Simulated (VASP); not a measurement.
Computed with PW91 GGA, VASP's PBE PAW potentials (set 64) (plane waves; VASP).

Input for VASP

**POSCAR**
```
In
1
   -1.6421511044     1.6421511044     2.5434111072
    1.6421511044    -1.6421511044     2.5434111072
    1.6421511044     1.6421511044    -2.5434111072
In
1
Direct
  0.0000000000   0.0000000000   0.0000000000
```

KPOINTS:
```
k-points along high-symmetry lines
10
Line-mode
Reciprocal
  0.000000   0.000000   0.000000 ! GAMMA
 -0.000000   0.000000   0.500000 ! X

 -0.000000   0.000000   0.500000 ! X
  0.250000   0.250000   0.250000 ! P

  0.250000   0.250000   0.250000 ! P
  0.000000   0.500000  -0.000000 ! N

  0.000000   0.500000  -0.000000 ! N
  0.000000   0.000000   0.000000 ! GAMMA

  0.000000   0.000000   0.000000 ! GAMMA
  0.500000   0.500000  -0.500000 ! M

  0.500000   0.500000  -0.500000 ! M
  0.357770   0.642230  -0.357770 ! S

 -0.357770   0.357770   0.357770 ! S_0
  0.000000   0.000000   0.000000 ! GAMMA

 -0.000000   0.000000   0.500000 ! X
 -0.215539   0.215539   0.500000 ! R

  0.500000   0.500000  -0.215539 ! G
  0.500000   0.500000  -0.500000 ! M
```

INCAR:
```
# general
SYSTEM  = In
PREC    = Accurate
ENCUT   = 520   # plane-wave cut-off (eV)
LREAL   = .FALSE.   # projection in real space or not
LASPH   = .TRUE.   # aspherical one-centre terms
ICHARG  = 11   # fixed density

# electronic loop
EDIFF   = 1E-7   # SCF stop (eV)
NELM    = 100
ALGO    = Normal   # blocked Davidson
LMAXMIX = 4

# smearing
ISMEAR  = 0
SIGMA   = 0.05   # width (eV)

# functional
GGA     = 91   # PW91

# output
LWAVE   = .FALSE.
LCHARG  = .FALSE.
LORBIT  = 11   # lm-projected
```

POTCAR, in this order: In_d (PBE.64 set). Program: vasp_std. Read from the step before: CHGCAR.

Output of the run:

### OSZICAR
```
       N       E                     dE             d eps       ncg     rms          rms(c)
DAV:   1     0.717818188309E+02    0.71782E+02   -0.66022E+03  1804   0.161E+03
DAV:   2     0.879417743330E+00   -0.70902E+02   -0.69645E+02  1830   0.280E+02
DAV:   3    -0.197751718125E+01   -0.28569E+01   -0.28442E+01  2106   0.666E+01
DAV:   4    -0.203941609430E+01   -0.61899E-01   -0.61881E-01  2434   0.980E+00
DAV:   5    -0.204115778052E+01   -0.17417E-02   -0.17416E-02  2214   0.130E+00
DAV:   6    -0.204123249829E+01   -0.74718E-04   -0.74716E-04  2592   0.220E-01
DAV:   7    -0.204123299331E+01   -0.49502E-06   -0.49499E-06  2218   0.207E-02
DAV:   8    -0.204123300145E+01   -0.81407E-08   -0.81187E-08  1776   0.260E-03
   1 F= -.20412330E+01 E0= -.20408946E+01  d E =-.676806E-03
```

### OUTCAR
```
 val. band max:        6.0066519555   @ k =   0.1667   0.1667   0.3333

 cond. band min:       6.0550277139   @ k =   0.5000   0.5000  -0.2788



 k-point     1 :       0.0000    0.0000    0.0000
  band No.  band energies     occupation
      1      -7.7186      2.00000
      2      -7.6017      2.00000
      3      -7.6017      2.00000
      4      -7.5527      2.00000
      5      -7.4348      2.00000
      6      -2.2672      2.00000
      7      17.0332      0.00000
      8      17.0332      0.00000
      9      17.1900      0.00000
     10      18.5116      0.00000

 k-point     2 :       0.0000    0.0000    0.0556
  band No.  band energies     occupation
      1      -7.7060      2.00000
      2      -7.6081      2.00000
      3      -7.5952      2.00000
      4      -7.5490      2.00000
      5      -7.4402      2.00000
      6      -2.1753      2.00000
      7      16.4343      0.00000
      8      16.6267      0.00000
      9      16.6783      0.00000
     10      18.0092      0.00000

 k-point     3 :       0.0000    0.0000    0.1111
  band No.  band energies     occupation
      1      -7.6693      2.00000
      2      -7.6266      2.00000
      3      -7.5761      2.00000
      4      -7.5403      2.00000
      5      -7.4545      2.00000
      6      -1.8985      2.00000
      7      15.2851      0.00000
      8      15.5343      0.00000
      9      15.8662      0.00000
     10      17.1588      0.00000

 k-point     4 :       0.0000    0.0000    0.1667
  band No.  band energies     occupation
      1      -7.6548      2.00000
      2      -7.6120      2.00000
      3      -7.5461      2.00000
      4      -7.5395      2.00000
      5      -7.4667      2.00000
      6      -1.4344      2.00000
      7      14.0925      0.00000
      8      14.4000      0.00000
      9      14.8885      0.00000
     10      16.3549      0.00000

 k-point     5 :       0.0000    0.0000    0.2222
  band No.  band energies     occupation
...
```

The density is held fixed in this step, so its total energy and stress have no physical meaning. Unless said otherwise, spin-orbit coupling is left out, though it shifts the bands of the heavy elements here.

The crystal is elemental In in the bct structure. It was relaxed first. The points S, S_0, R and G were set from the cell before relaxation, so they lie slightly off their exact places in this cell. In is a metal: the "val. band max" and "cond. band min" are only the sampled levels next to the Fermi level, and their difference is no band gap.
